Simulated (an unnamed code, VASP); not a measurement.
# Cross-check of Te2Mo between VASP and the unnamed code, part 3 of 3

Aim: how closely do two programs agree when they are given the same cell, functional and k mesh? The cell is taken from a series of runs on this material, whose earlier steps may have relaxed, scaled, displaced or heated it; both programs get it as it stands.

VASP 6.6.1 and the unnamed code.

So far: The starting structure; the unnamed code: zone-centre phonons, PBEsol, pair 1; VASP: zone-centre phonons, PBEsol, pair 1; Differences.

**5. VASP: zone-centre phonons, PBEsol, pair 2**

Level of this step: PBEsol, no spin polarisation; plane waves and PAW (Mo_sv, Te) (VASP).

Second derivatives magnify differences that forces hide, and they need a tight electronic threshold.

INCAR reads:

```
SYSTEM = Te2Mo
PREC = Accurate
ENCUT = 500
EDIFF = 1E-08
NELM = 120
ISMEAR = 0
SIGMA = 0.01
LREAL = .FALSE.
ALGO = Normal
GGA = PS
NBANDS = 19
LASPH = .TRUE.
LORBIT = 11
LWAVE = .FALSE.
LCHARG = .FALSE.
ISIF = 2
IBRION = 8
GGA_COMPAT = .FALSE.
EFERMI = MIDGAP
NELMDL = -8
KPAR = 2
```

POSCAR reads:

```
Te2Mo
1.0
    3.5957053700      0.0000000000      0.0000000000
   -1.7978526850      3.0232739756      0.0000000000
    0.0000000000      0.0000000000     31.0000000000
Mo Te
1 2
Direct
    0.3316998909      0.6633997818      0.3225806452
    0.6674833879      0.3349667758      0.3801042847
    0.6674833879      0.3349667758      0.2650570057
```

KPOINTS reads:

```
Automatic mesh
0
Gamma
9 9 1
0 0 0
```

Potentials, in the order of the species: Mo_sv and Te (PBE family, release 64).

Started as:

```
$ mpirun -np 2 vasp_std
```

Numbers of over 12 decimals in the logs are rounded to 6 here.

Output:

```text
[banner, memory and clock lines left out]
running    2 mpi-ranks, on    1 nodes
[...]
[... a notice as in an earlier step ...]

 LDA part: xc-table for (Slater+PW92), standard interpolation
 POSCAR, INCAR and KPOINTS ok, starting setup
[...]
entering main loop
       N       E                     dE             d eps       ncg     rms          rms(c)
DAV:   1     0.129003712583E+03    0.12900E+03   -0.11995E+04  1350   0.964E+02
DAV:   2    -0.890182788249E+01   -0.13791E+03   -0.13530E+03  1352   0.188E+02
DAV:   3    -0.201299101508E+02   -0.11228E+02   -0.11158E+02  1369   0.470E+01
DAV:   4    -0.203587062975E+02   -0.22880E+00   -0.22782E+00  1343   0.693E+00
[...]
DAV:  29    -0.195896858092E+02   -0.14486E-07    0.30533E-09   670   0.378E-05    0.597E-05
DAV:  30    -0.195896858210E+02   -0.11799E-07    0.30503E-09   613   0.304E-05    0.136E-05
DAV:  31    -0.195896858232E+02   -0.22173E-08    0.31137E-09   595   0.145E-05
   1 F= -.19589686E+02 E0= -.19589686E+02  d E =0.000000E+00
[...]
RMM:  10    -0.371935481174E-01    0.11559E-06    0.56459E-09  1813   0.882E-05    0.147E-05
RMM:  11    -0.371935254831E-01    0.22634E-07    0.98593E-09  1696   0.400E-05    0.551E-06
RMM:  12    -0.371935198969E-01    0.55862E-08    0.21901E-08  1768   0.280E-05    0.372E-06
 first order change of Fermi-energy   0.14443E-01
 force on displaced ion       2 direction 2 :  -0.000  -6.878  -0.304
 Linear response progress:
  Degree of freedom:   6/  6
       N       E                     dE             d eps       ncg     rms          rms(c)
RMM:   1    -0.899573585345E-01   -0.89957E-01    0.20844E-02  2324   0.109E+00
RMM:   2    -0.854120519564E-01    0.45453E-02   -0.58898E-03  1635   0.341E-01    0.186E-01
RMM:   3    -0.853013654229E-01    0.11069E-03   -0.10194E-03  1509   0.171E-01    0.176E-01
RMM:   4    -0.852380497459E-01    0.63316E-04   -0.14641E-04  1482   0.717E-02    0.119E-01
[...]
RMM:  29    -0.852706096067E-01   -0.71505E-11   -0.33891E-07   683   0.574E-05    0.208E-07
RMM:  30    -0.852706096131E-01   -0.63926E-11   -0.36552E-07   771   0.574E-05    0.199E-07
RMM:  31    -0.852706096767E-01   -0.63581E-10   -0.33443E-07   835   0.574E-05    0.180E-07
 first order change of Fermi-energy   0.12845E+01
 force on displaced ion       2 direction 3 :   0.000  -0.302 -12.615
 Linear response finished
```

OUTCAR, selected parts (step 5):

```text
  Total       -1.5799643     -0.3753875      0.1017564      0.0000000      0.0000000      0.0000000
  in kB       -7.5116362     -1.7847078      0.4837812      0.0000000      0.0000000      0.0000000
  external PRESSURE =      -2.9375209 kB  Pullay stress =       0.0000000 kB

 POSITION                                       TOTAL-FORCE (eV/Angst)
 -----------------------------------------------------------------------------------
     -0.00000      2.00564     10.00000         0.000000     -0.001334     -0.000000
      1.79785      1.01270     11.78323         0.000000      0.000667      0.031108
      1.79785      1.01270      8.21677         0.000000      0.000667     -0.031108
 -----------------------------------------------------------------------------------
    total drift:                                0.000000     -0.000213      0.000011

[... 1 part as in an earlier step ...]

[... 1 further part left out ...]
```

**6. The unnamed code: zone-centre phonons, PBEsol, pair 2**

The same cell, functional and mesh now go to the unnamed code, which takes its cutoff from its data sets.

The cell is taken from a series of runs on this material, whose earlier steps may have relaxed, scaled, displaced or heated it; both programs get it as it stands.

input.yaml reads:

```yaml
crystal:
  lattice:
    - [3.59570537, 0.0, 0.0]
    - [-1.797852685, 3.0232739756, 0.0]
    - [0.0, 0.0, 31.0]
  atoms:
    - { symbol: Mo, position: [0.3316998909, 0.6633997818, 0.3225806452] }
    - { symbol: Te, position: [0.6674833879, 0.3349667758, 0.3801042847] }
    - { symbol: Te, position: [0.6674833879, 0.3349667758, 0.2650570057] }
  periodic: [true, true, false]
kpoints:
  mp_grid: { grid: [9, 9, 1] }
hamiltonian:
  xc: pbesol
  pseudopotentials: { kind: paw, paw: { folder: soft_1 }, xc_functional: pbe }
scf:
  occupations: { method: fixed }
output:
  eigenvalues: true
phonons:
  method: dfpt
```

Started as:

```
$ dft run input.yaml --threads 4 --pin off --max-ram 16384MiB --backend cpu --events-out ev --progress --plain --runs-dir out
```

Output:

```text
[...]
Crystal: 3 atoms, lattice volume = 336.995 Å³
Basis set: ecut = 420 eV, 6507 PW (Γ), exchange–correlation on 60×60×432 points (8 copies of the dense FFT grid, shifted against one another)
Bands: 28, of which v1, the nominal top of the filled ones, is band 23 counted from 1 (22 counted from 0)
Symmetry: 4 space group operations
[...]
k-point 24: bands = [... 19 lower, -7.7570, -7.2878, -6.1540, -5.3263, -3.5488, -3.4242, -2.7803, -1.4042, ... 1 higher]
  ° read free of the cell's end (the report's vacuum.weakly_bound_levels)
[...]
ASR residual: 9.327e-5 → 0.000e0 eV/Å²; symmetrization residual: 6.143e-5 eV/Å²
[...]
ASR residual per site (eV/Å²): 5.01e-5 9.33e-5 6.74e-5
  Γ frequencies (cm⁻¹): 0.00 0.00 0.00 117.10 117.65 172.88 234.16 237.70 292.89
[...]
[key lines of the parts left out:]
SCF converged after 13 iterations
Free energy (F): -18701.460616 eV
Fermi energy:    -4.986825 eV
```

Elapsed: 80 s, on 4 threads of Arm Neoverse V1, shared host; peak memory 1.3 GiB.

**7. Differences**

What differs besides the data sets and the points named for the pairs above, as far as they apply: the data sets hold 46 valence electrons in the unnamed code (on its PAW soft_1 files) and 26 in VASP. Total energies have different zeros and are not compared.

Both answers:

| quantity | unnamed code | VASP | difference |
| --- | --- | --- | --- |
| optical mode 1 (cm⁻¹) | 117.1 | 117.2 | -0.06 % |
| optical mode 2 (cm⁻¹) | 117.7 | 117.7 | -0.06 % |
| optical mode 3 (cm⁻¹) | 172.9 | 173.6 | -0.41 % |
| optical mode 4 (cm⁻¹) | 234.2 | 234.3 | -0.07 % |
| optical mode 5 (cm⁻¹) | 237.7 | 237.9 | -0.06 % |
| optical mode 6 (cm⁻¹) | 292.9 | 293.8 | -0.31 % |

Modes are paired by rising frequency, not by their patterns, so a pair may set unlike modes beside each other; they are those without the splitting of longitudinal modes. Where the cell holds vacuum, a pressure given here is an average over it and none of the material.

**8. The unnamed code: zone-centre phonons, PBEsol, pair 3**

Second derivatives magnify differences that forces hide, and they need a tight electronic threshold.

The cell is taken from a series of runs on this material, whose earlier steps may have relaxed, scaled, displaced or heated it; both programs get it as it stands.

input.yaml, the sections that differ from step 6:

```yaml
crystal:
  lattice:
    - [3.4909760873, 0.0, 0.0]
    - [-1.7454880436, 3.113972195, 0.0]
    - [0.0, 0.0, 31.0]
  atoms:
    - { symbol: Mo, position: [0.3348399366, 0.6696798734, 0.3225806452] }
    - { symbol: Te, position: [0.6659133649, 0.33182673, 0.3801054568] }
    - { symbol: Te, position: [0.6659133649, 0.33182673, 0.2650558336] }
  periodic: [true, true, false]
# kpoints, hamiltonian, scf, output, phonons: as in step 6
```

Output:

```text
[...]
Crystal: 3 atoms, lattice volume = 336.995 Å³
Basis set: ecut = 420 eV, 6517 PW (Γ), exchange–correlation on 48×48×432 points (8 copies of the dense FFT grid, shifted against one another)
Bands: 28, of which v1, the nominal top of the filled ones, is band 23 counted from 1 (22 counted from 0)
Symmetry: 4 space group operations
[...]
k-point 24: bands = [... 19 lower, -7.7868, -7.1409, -6.0729, -5.4787, -3.5895, -3.1399, -2.8792, -1.3033, ... 1 higher]
  ° read free of the cell's end (the report's vacuum.weakly_bound_levels)
[...]
ASR residual: 1.522e-4 → 0.000e0 eV/Å²; symmetrization residual: 5.477e-5 eV/Å²
[...]
ASR residual per site (eV/Å²): 1.52e-4 1.01e-4 9.92e-5
  Γ frequencies (cm⁻¹): 0.00 0.00 0.00 116.95 117.77 172.86 234.35 237.51 292.87
[...]
[key lines of the parts left out:]
SCF converged after 12 iterations
Free energy (F): -18701.460106 eV
Fermi energy:    -4.986687 eV
```

Elapsed: 72 s, on 4 threads of Arm Neoverse V1, shared host; peak memory 1.2 GiB.

**9. VASP: zone-centre phonons, PBEsol, pair 3**

The same cell, functional and mesh now go to VASP, with its own data sets.

INCAR is that of step 5.

POSCAR reads:

```
Te2Mo
1.0
    3.4909760873      0.0000000000      0.0000000000
   -1.7454880436      3.1139721950      0.0000000000
    0.0000000000      0.0000000000     31.0000000000
Mo Te
1 2
Direct
    0.3348399366      0.6696798734      0.3225806452
    0.6659133649      0.3318267300      0.3801054568
    0.6659133649      0.3318267300      0.2650558336
```

KPOINTS is that of step 5.

Started as:

```
$ mpirun -np 2 vasp_std
```

Output:

```text
[... set-up lines as in an earlier step ...]
 entering main loop
       N       E                     dE             d eps       ncg     rms          rms(c)
DAV:   1     0.131191301904E+03    0.13119E+03   -0.11887E+04  1342   0.960E+02
DAV:   2    -0.885915375196E+01   -0.14005E+03   -0.13670E+03  1321   0.192E+02
DAV:   3    -0.201202567727E+02   -0.11261E+02   -0.11159E+02  1334   0.474E+01
DAV:   4    -0.203586159697E+02   -0.23836E+00   -0.23774E+00  1362   0.719E+00
[...]
DAV:  29    -0.195891542525E+02   -0.14735E-07    0.30261E-09   664   0.377E-05    0.590E-05
DAV:  30    -0.195891542649E+02   -0.12421E-07    0.30260E-09   605   0.290E-05    0.145E-05
DAV:  31    -0.195891542670E+02   -0.21564E-08    0.30935E-09   583   0.147E-05
   1 F= -.19589154E+02 E0= -.19589154E+02  d E =0.000000E+00
 Linear response reoptimize wavefunctions to high precision
DAV:   1    -0.195891542684E+02   -0.13483E-08    0.30820E-09   631   0.880E-06
DAV:   2    -0.195891542683E+02    0.52751E-10    0.30843E-09   625   0.312E-06
[...]
RMM:  11    -0.380240421139E-01    0.27745E-07    0.10621E-08  1704   0.221E-05    0.590E-06
RMM:  12    -0.380240313689E-01    0.10745E-07    0.18997E-09  1738   0.130E-05    0.302E-06
RMM:  13    -0.380240311137E-01    0.25525E-09    0.24064E-09  1543   0.893E-06    0.142E-06
 first order change of Fermi-energy  -0.16649E-01
 force on displaced ion       2 direction 2 :  -0.000  -6.740   0.295
 Linear response progress:
  Degree of freedom:   6/  6
       N       E                     dE             d eps       ncg     rms          rms(c)
RMM:   1    -0.899494995590E-01   -0.89949E-01    0.20940E-02  2324   0.109E+00
RMM:   2    -0.854124761830E-01    0.45370E-02   -0.58866E-03  1639   0.342E-01    0.185E-01
RMM:   3    -0.853024675869E-01    0.11001E-03   -0.10143E-03  1513   0.171E-01    0.176E-01
RMM:   4    -0.852397027921E-01    0.62765E-04   -0.14470E-04  1478   0.715E-02    0.120E-01
[...]
RMM:  19    -0.852720833672E-01   -0.81881E-08   -0.16126E-07  1746   0.312E-05    0.462E-05
RMM:  20    -0.852721084148E-01   -0.25048E-07   -0.41910E-08  1797   0.353E-05    0.156E-05
RMM:  21    -0.852721085131E-01   -0.98236E-10   -0.62101E-08  1750   0.197E-05    0.658E-06
 first order change of Fermi-energy   0.12843E+01
 force on displaced ion       2 direction 3 :   0.000   0.297 -12.613
 Linear response finished
```

From OUTCAR (step 9):

```text
  Total       -0.3203815     -1.6329172      0.1016795     -0.0000000      0.0000000      0.0000000
  in kB       -1.5231921     -7.7633907      0.4834158     -0.0000000      0.0000000      0.0000000
  external PRESSURE =      -2.9343890 kB  Pullay stress =       0.0000000 kB

 POSITION                                       TOTAL-FORCE (eV/Angst)
 -----------------------------------------------------------------------------------
     -0.00000      2.08536     10.00000         0.000000      0.001075     -0.000000
      1.74549      1.03330     11.78327        -0.000000     -0.000538      0.030920
      1.74549      1.03330      8.21673        -0.000000     -0.000538     -0.030920
 -----------------------------------------------------------------------------------
    total drift:                                0.000001      0.000111      0.000009

[... 1 part as in an earlier step ...]

[... 1 further part left out ...]
```

**10. Differences**

What differs besides the data sets and the points named for the pairs above, as far as they apply: the data sets hold 46 valence electrons in the unnamed code (on its PAW soft_1 files) and 26 in VASP. Total energies have different zeros and are not compared.

Both answers:

| quantity | unnamed code | VASP | difference |
| --- | --- | --- | --- |
| optical mode 1 (cm⁻¹) | 117.0 | 117.0 | -0.08 % |
| optical mode 2 (cm⁻¹) | 117.8 | 117.8 | -0.06 % |
| optical mode 3 (cm⁻¹) | 172.9 | 173.6 | -0.42 % |
| optical mode 4 (cm⁻¹) | 234.3 | 234.4 | -0.03 % |
| optical mode 5 (cm⁻¹) | 237.5 | 237.6 | -0.02 % |
| optical mode 6 (cm⁻¹) | 292.9 | 293.7 | -0.30 % |

Modes are paired by rising frequency, not by their patterns, so a pair may set unlike modes beside each other; they are those without the splitting of longitudinal modes. Where the cell holds vacuum, a pressure given here is an average over it and none of the material.

**11. Results**

* r.m.s. difference of the optical zone-centre modes, each program's sorted by frequency (zone-centre phonons, PBEsol, pair 1): 0.49 cm⁻¹
* r.m.s. difference of the optical zone-centre modes, each program's sorted by frequency (zone-centre phonons, PBEsol, pair 2): 0.48 cm⁻¹
* r.m.s. difference of the optical zone-centre modes, each program's sorted by frequency (zone-centre phonons, PBEsol, pair 3): 0.47 cm⁻¹

**Reading.** The r.m.s. difference of the optical zone-centre modes, each program's sorted by frequency is 0.49 cm⁻¹ (zone-centre phonons, PBEsol, pair 1). The data sets hold unlike numbers of valence electrons (46 in the unnamed code and 26 in VASP), so part of the differences may come from the potentials. Such differences can come from data sets, numerical settings and the points named under the comparisons, not from the functional's error against experiment.

[Lines on the potential files, build, host, timing and source positions are cut from VASP's logs without a mark.]

[Logs are printed without paths, hosts, clocks, repeated set-up lines and the standing remarks that a program may print on its own settings, such as how far it seeks lower states.]

[Hosts, paths, dates, database ids (printed as entryN), source tags and the programs' standing remarks are cut or masked in the printed files.]

[VASP runs that did not converge can be left out without a line of their own.]
